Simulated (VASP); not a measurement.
Level of theory: PBEsol GGA, VASP's PBE PAW potentials (set 64) (plane waves; VASP).

A VASP calculation is set up with these files.

File KPOINTS:
```
Automatic mesh
0
Gamma
8 8 8
0 0 0
```

INCAR:
```
ALGO=Normal
EDIFF=1E-6
ENCUT=360
GGA=PS
ISIF=2
ISMEAR=0
LASPH=.TRUE.
LCHARG=.FALSE.
LREAL=.FALSE.
LWAVE=.FALSE.
NELM=100
PREC=Accurate
SIGMA=0.01
SYSTEM=BN
```

POSCAR:
```
BN
1.8485350
  0.0000000000   1.0000000000   1.0000000000
  1.0000000000   0.0000000000   1.0000000000
  1.0000000000   1.0000000000   0.0000000000
B N
1 1
Cartesian
  0.0000000000   0.0000000000   0.0000000000
  1.5000000000   1.5000000000   1.5000000000
```

POTCAR, in this order: B N (PBE.64 set). Program: vasp_std.

The run wrote:

File OSZICAR:
```
       N       E                     dE             d eps       ncg     rms          rms(c)
DAV:   1    -0.436539368963E+01   -0.43654E+01   -0.42472E+03   496   0.733E+02
DAV:   2    -0.189884027742E+02   -0.14623E+02   -0.14383E+02   648   0.111E+02
DAV:   3    -0.190627862563E+02   -0.74383E-01   -0.74383E-01   544   0.991E+00
DAV:   4    -0.190628384871E+02   -0.52231E-04   -0.52231E-04   600   0.236E-01
DAV:   5    -0.190628385146E+02   -0.27524E-07   -0.27520E-07   520   0.348E-03    0.615E+00
DAV:   6    -0.183352421310E+02    0.72760E+00   -0.29773E+00   472   0.116E+01    0.321E+00
DAV:   7    -0.182687954797E+02    0.66447E-01   -0.63259E-02   608   0.233E+00    0.188E+00
DAV:   8    -0.182498855874E+02    0.18910E-01   -0.36460E-02   496   0.154E+00    0.137E-01
DAV:   9    -0.182498516373E+02    0.33950E-04   -0.49224E-04   488   0.194E-01    0.686E-02
DAV:  10    -0.182498763715E+02   -0.24734E-04   -0.75345E-05   632   0.849E-02    0.128E-02
DAV:  11    -0.182498785327E+02   -0.21612E-05   -0.55587E-06   552   0.192E-02    0.686E-03
DAV:  12    -0.182498784770E+02    0.55771E-07   -0.14837E-06   232   0.855E-03
   1 F= -.18249878E+02 E0= -.18249878E+02  d E =-.435115E-12
```

### OUTCAR
```
------------------------ aborting loop because EDIFF is reached ----------------------------------------
  FORCE on cell =-STRESS in cart. coord.  units (eV):
  Direction    XX          YY          ZZ          XY          YZ          ZX
  --------------------------------------------------------------------------------------
  Total       -3.0549877     -3.0549877     -3.0549877      0.0000000      0.0000000      0.0000000
  in kB     -387.4422811   -387.4422811   -387.4422811      0.0000000      0.0000000      0.0000000
  external PRESSURE =    -387.4422811 kB  Pullay stress =       0.0000000 kB
  volume of cell :       12.63
      direct lattice vectors                 reciprocal lattice vectors
     0.000000000  1.848535000  1.848535000    -0.270484465  0.270484465  0.270484465
     1.848535000  0.000000000  1.848535000     0.270484465 -0.270484465  0.270484465
     1.848535000  1.848535000  0.000000000     0.270484465  0.270484465 -0.270484465
  FREE ENERGIE OF THE ION-ELECTRON SYSTEM (eV)
  ---------------------------------------------------
  free  energy   TOTEN  =       -18.2498784770 eV

  energy  without entropy=      -18.2498784770  energy(sigma->0) =      -18.24987848
```
(Selected blocks of OUTCAR.)

At this cut-off the stress carries a Pulay error, which pulls relaxed volumes low.

The structure is zinc-blende BN from a computed database, with its cell stretched on purpose beyond equilibrium, so the large negative pressure is in good part real tension and not only Pulay error. The cell was not relaxed at this level. The run is one of a series of settings (ENCUT = 360 against the base run), some of them coarse on purpose.
